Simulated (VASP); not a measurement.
The cell holds one ZrC (rock salt) (110) slab, with vacuum along c, ions free to move until forces fall under 0.03 eV/Å, no reconstruction beyond this cell, dipole correction on.

```xyz
12
Lattice="3.3311 0.0000 0.0000 0.0000 4.7109 0.0000 0.0000 0.0000 25.0280" Properties=species:S:1:pos:R:3 pbc="T T T"
Zr     0.0000     0.0000     8.4964
Zr     1.6655     2.3554     9.9658
Zr     0.0000     0.0000    11.7375
Zr     1.6655     2.3554    13.2905
Zr     0.0000     0.0000    15.0622
Zr     1.6655     2.3554    16.5315
C      1.6655     0.0000     9.9202
C      0.0000     2.3554     8.4680
C      1.6655     0.0000    13.2987
C      0.0000     2.3554    11.7292
C      1.6655     0.0000    16.5600
C      0.0000     2.3554    15.1078
```

These are PBE GGA, VASP's PBE PAW potentials (set 64) (plane waves; VASP) values and carry that method's errors. Numerical set-up: 450 eV cut-off, 8×6×1 Γ-centred mesh, first-order Methfessel-Paxton smearing of 0.10 eV, potentials Zr_sv C.

Slab and bulk use different k-meshes, so the surface energy is good to a few per cent at best.

The surface energy comes out as 3.21 J/m^2, the work function is 3.22 eV and the band gap (on the k-mesh) is none (metal, semimetal or under 0.01 eV).

The cell is a thin slab with vacuum, built from ZrC (rock salt): (110) face.
